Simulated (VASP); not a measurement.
Level of theory: PW91 GGA, VASP's PBE PAW potentials (set 64) (plane waves; VASP).

Input for VASP

### INCAR
```
SYSTEM = Pb
PREC = Accurate; ENCUT = 520; LREAL = F
LASPH = T
EDIFF = 1E-6; NELM = 100; ALGO = Normal
LMAXMIX = 4
ISMEAR = 1; SIGMA = 0.1
GGA = 91
IBRION = 2; NSW = 60; ISIF = 3
EDIFFG = -0.01
LWAVE = F; LCHARG = F
```

File KPOINTS:
```
Regular mesh
0
Gamma
 11 11 11
0 0 0
```

POSCAR:
```
Pb
1
    0.0000000000     2.4750000000     2.4750000000
    2.4750000000     0.0000000000     2.4750000000
    2.4750000000     2.4750000000     0.0000000000
Pb
1
Direct
  0.0000000000   0.0000000000   0.0000000000
```

POTCAR, in this order: Pb_d (PBE.64 set). Program: vasp_std.

The resulting files:

OUTCAR:
```
 ion  position               nearest neighbor table
   1  0.000  0.000  0.000-
  LATTYP: Found a face centered cubic cell.
 ALAT       =     4.9500000000
 Subroutine PRICEL returns:
 Original cell was already a primitive cell.
 Subroutine GETGRP returns: Found 48 space group operations
The static configuration has the point symmetry O_h .
The dynamic configuration has the point symmetry O_h .
 Subroutine INISYM returns: Found 48 space group operations
 Subroutine IBZKPT returns following result:
 Found     56 irreducible k-points:

 Following reciprocal coordinates:
            Coordinates               Weight
  0.000000  0.000000  0.000000      1.000000
  0.090909  0.000000  0.000000      8.000000
  0.181818  0.000000  0.000000      8.000000
  0.272727  0.000000  0.000000      8.000000
  0.363636  0.000000  0.000000      8.000000
  0.454545  0.000000  0.000000      8.000000
  0.090909  0.090909  0.000000      6.000000
  0.181818  0.090909  0.000000     24.000000
  0.272727  0.090909  0.000000     24.000000
  0.363636  0.090909  0.000000     24.000000
  0.454545  0.090909  0.000000     24.000000
 -0.454545  0.090909  0.000000     24.000000
 -0.363636  0.090909  0.000000     24.000000
 -0.272727  0.090909  0.000000     24.000000
 -0.181818  0.090909  0.000000     24.000000
 -0.090909  0.090909  0.000000     12.000000
  0.181818  0.181818  0.000000      6.000000
  0.272727  0.181818  0.000000     24.000000
  0.363636  0.181818  0.000000     24.000000
  0.454545  0.181818  0.000000     24.000000
 -0.454545  0.181818  0.000000     24.000000
 -0.363636  0.181818  0.000000     24.000000
 -0.272727  0.181818  0.000000     24.000000
 -0.181818  0.181818  0.000000     12.000000
  0.272727  0.272727  0.000000      6.000000
  0.363636  0.272727  0.000000     24.000000
  0.454545  0.272727  0.000000     24.000000
 -0.454545  0.272727  0.000000     24.000000
 -0.363636  0.272727  0.000000     24.000000
 -0.272727  0.272727  0.000000     12.000000
  0.363636  0.363636  0.000000      6.000000
  0.454545  0.363636  0.000000     24.000000
 -0.454545  0.363636  0.000000     24.000000
 -0.363636  0.363636  0.000000     12.000000
  0.454545  0.454545  0.000000      6.000000
 -0.454545  0.454545  0.000000     12.000000
  0.272727  0.181818  0.090909     24.000000
  0.363636  0.181818  0.090909     48.000000
  0.454545  0.181818  0.090909     48.000000
 -0.454545  0.181818  0.090909     48.000000
   k-points           NKPTS =     56   k-points in BZ     NKDIM =     56   number of bands    NBANDS=     11
   number of dos      NEDOS =    301   number of ions     NIONS =      1
   total plane-waves  NPLWV =  21952
   dimension x,y,z NGX =    28 NGY =   28 NGZ =   28
   dimension x,y,z NGXF=    56 NGYF=   56 NGZF=   56
   ions per type =               1
   PREC   = accura    normal or accurate (medium, high low for compatibility)
   ISTART =      0    job   : 0-new  1-cont  2-samecut
   ICHARG =      2    charge: 1-file 2-atom 10-const
   ISPIN  =      1    spin polarized calculation?
   LNONCOLLINEAR =      F non collinear calculations
   LSORBIT =      F    spin-orbit coupling
   INIWAV =      1    electr: 0-lowe 1-rand  2-diag
   ENCUT  =  520.0 eV  38.22 Ry    6.18 a.u.   6.51  6.51  6.51*2*pi/ulx,y,z
   NELM   =    100;   NELMIN=  2; NELMDL= -5     # of ELM steps
   EDIFF  = 0.1E-05   stopping-criterion for ELM
   LREAL  =      F    real-space projection
   NLSPLINE    = F    spline interpolate recip. space projectors
   LMAXMIX     =    4 max onsite mixed and CHGCAR
   VOSKOWN=      0    Vosko Wilk Nusair interpolation
...
```

File OSZICAR:
```
       N       E                     dE             d eps       ncg     rms          rms(c)
DAV:   1     0.103507590968E+03    0.10351E+03   -0.74955E+03  1250   0.151E+03
DAV:   2     0.931958983767E+00   -0.10258E+03   -0.10071E+03  1268   0.325E+02
DAV:   3    -0.350687206290E+01   -0.44388E+01   -0.44158E+01  1488   0.787E+01
DAV:   4    -0.361332375715E+01   -0.10645E+00   -0.10635E+00  1494   0.136E+01
DAV:   5    -0.361802176197E+01   -0.46980E-02   -0.46978E-02  1626   0.250E+00    0.769E-01
DAV:   6    -0.359481255066E+01    0.23209E-01   -0.39744E-02  1472   0.408E+00    0.318E-01
DAV:   7    -0.359051060453E+01    0.43019E-02   -0.13901E-02  1448   0.226E+00    0.970E-02
DAV:   8    -0.359033017555E+01    0.18043E-03   -0.45590E-04  1782   0.388E-01    0.110E-02
DAV:   9    -0.359032511514E+01    0.50604E-05   -0.97295E-06  1528   0.638E-02    0.529E-03
DAV:  10    -0.359032369730E+01    0.14178E-05   -0.62121E-07   802   0.948E-03    0.253E-04
DAV:  11    -0.359032373440E+01   -0.37092E-07   -0.76897E-08   742   0.589E-03
   1 F= -.35903237E+01 E0= -.35903200E+01  d E =-.359032E+01
       N       E                     dE             d eps       ncg     rms          rms(c)
DAV:   1    -0.422414283340E+01   -0.63382E+00   -0.20264E+01  1442   0.107E+02    0.407E+00
DAV:   2    -0.368213338997E+01    0.54201E+00   -0.11064E+00  1415   0.222E+01    0.148E+00
DAV:   3    -0.359935880330E+01    0.82775E-01   -0.35144E-01  1591   0.121E+01    0.133E-01
DAV:   4    -0.359913701183E+01    0.22179E-03   -0.40058E-03  1310   0.820E-01    0.709E-02
DAV:   5    -0.359931600484E+01   -0.17899E-03   -0.24951E-03  1265   0.509E-01    0.460E-02
DAV:   6    -0.359920354785E+01    0.11246E-03   -0.32292E-04  1426   0.364E-01    0.100E-02
DAV:   7    -0.359920035186E+01    0.31960E-05   -0.33911E-05  1334   0.856E-02    0.132E-03
DAV:   8    -0.359920015353E+01    0.19833E-06   -0.43205E-07   810   0.752E-03
   2 F= -.35992002E+01 E0= -.35992035E+01  d E =-.887642E-02
       N       E                     dE             d eps       ncg     rms          rms(c)
DAV:   1    -0.363821608986E+01   -0.39016E-01   -0.11280E+00  1433   0.232E+01    0.101E+00
DAV:   2    -0.360469916516E+01    0.33517E-01   -0.66753E-02  1409   0.568E+00    0.355E-01
DAV:   3    -0.360007717512E+01    0.46220E-02   -0.18802E-02  1535   0.287E+00    0.284E-02
DAV:   4    -0.360009083583E+01   -0.13661E-04   -0.21693E-04  1265   0.163E-01    0.160E-02
DAV:   5    -0.360012424475E+01   -0.33409E-04   -0.11765E-04  1268   0.955E-02    0.824E-03
DAV:   6    -0.360012034809E+01    0.38967E-05   -0.61717E-06  1448   0.476E-02    0.168E-03
DAV:   7    -0.360011917585E+01    0.11722E-05   -0.87556E-07  1257   0.890E-03    0.350E-04
DAV:   8    -0.360011917533E+01    0.52137E-09   -0.13739E-08   643   0.104E-03
   3 F= -.36001192E+01 E0= -.36001351E+01  d E =-.979544E-02
```

File OUTCAR:
```
------------------------ aborting loop because EDIFF is reached ----------------------------------------
  FORCE on cell =-STRESS in cart. coord.  units (eV):
  Direction    XX          YY          ZZ          XY          YZ          ZX
  --------------------------------------------------------------------------------------
  Total       -0.0012872     -0.0012872     -0.0012872     -0.0000000     -0.0000000     -0.0000000
  in kB       -0.0649119     -0.0649119     -0.0649119     -0.0000000     -0.0000000     -0.0000000
  external PRESSURE =      -0.0649119 kB  Pullay stress =       0.0000000 kB
  volume of cell :       31.77
      direct lattice vectors                 reciprocal lattice vectors
     0.000000000  2.513836089  2.513836089    -0.198899205  0.198899205  0.198899205
     2.513836089 -0.000000000  2.513836089     0.198899205 -0.198899205  0.198899205
     2.513836089  2.513836089  0.000000000     0.198899205  0.198899205 -0.198899205
 POSITION                                       TOTAL-FORCE (eV/Angst)
 -----------------------------------------------------------------------------------
      0.00000     -0.00000      0.00000        -0.000000     -0.000000     -0.000000
 -----------------------------------------------------------------------------------
    total drift:                               -0.000000     -0.000000     -0.000000
  FREE ENERGIE OF THE ION-ELECTRON SYSTEM (eV)
  ---------------------------------------------------
  free  energy   TOTEN  =        -3.6001191753 eV

  energy  without entropy=       -3.6001670104  energy(sigma->0) =       -3.60013512

 reached required accuracy - stopping structural energy minimisation
```
(Selected blocks of OUTCAR.)

**CONTCAR**
```
Pb
   1.00000000000000
     0.0000000000000000    2.5138360893659195    2.5138360893659195
     2.5138360893659195   -0.0000000000000000    2.5138360893659195
     2.5138360893659195    2.5138360893659195    0.0000000000000000
  Pb
     1
Direct
     0.0000000000000000    0.0000000000000000    0.0000000000000000
```

**OUTCAR**
```
 val. band max:        6.7209517987   @ k =   0.3636   0.2727   0.0000

 cond. band min:       6.8089858138   @ k =   0.2727   0.0000   0.0000


 Fermi energy:         6.7481917915

 k-point     1 :       0.0000    0.0000    0.0000
  band No.  band energies     occupation
      1     -10.2799      2.00000
      2     -10.2799      2.00000
      3     -10.2799      2.00000
      4     -10.1576      2.00000
      5     -10.1576      2.00000
      6      -4.6955      2.00000
      7      13.7776      0.00000
      8      13.7776      0.00000
      9      13.7776      0.00000
     10      16.5062      0.00000
     11      17.6173      0.00000

 k-point     2 :       0.0909    0.0000    0.0000
  band No.  band energies     occupation
      1     -10.2798      2.00000
      2     -10.2696      2.00000
      3     -10.2696      2.00000
      4     -10.1579      2.00000
      5     -10.1579      2.00000
      6      -4.5440      2.00000
      7      12.1195      0.00000
      8      13.5935      0.00000
      9      13.5935      0.00000
     10      16.1375      0.00000
     11      18.3990      0.00000

 k-point     3 :       0.1818    0.0000    0.0000
  band No.  band energies     occupation
      1     -10.2812      2.00000
      2     -10.2515      2.00000
      3     -10.2515      2.00000
      4     -10.1491      2.00000
      5     -10.1491      2.00000
      6      -4.0907      2.00000
      7       9.4136      0.00000
      8      13.1621      0.00000
      9      13.1621      0.00000
     10      15.7473      0.00000
     11      18.9757      0.00000

 k-point     4 :       0.2727    0.0000    0.0000
  band No.  band energies     occupation
      1     -10.2859      2.00000
      2     -10.2499      2.00000
      3     -10.2499      2.00000
      4     -10.1150      2.00000
      5     -10.1150      2.00000
      6      -3.3496      2.00000
      7       6.8090      0.15291
      8      12.6818      0.00000
      9      12.6818      0.00000
...
```

Energy and stress use the plane-wave basis of the starting cell. Unless said otherwise, spin-orbit coupling is left out, though it shifts the bands of the heavy elements here.

The crystal is elemental Pb in the fcc structure, a metal. The band edges in OUTCAR are only the levels on either side of the Fermi energy on this k-mesh, so the space between them is no band gap. This run relaxes it. Symmetry was kept, so distortions that lower it aren't found.
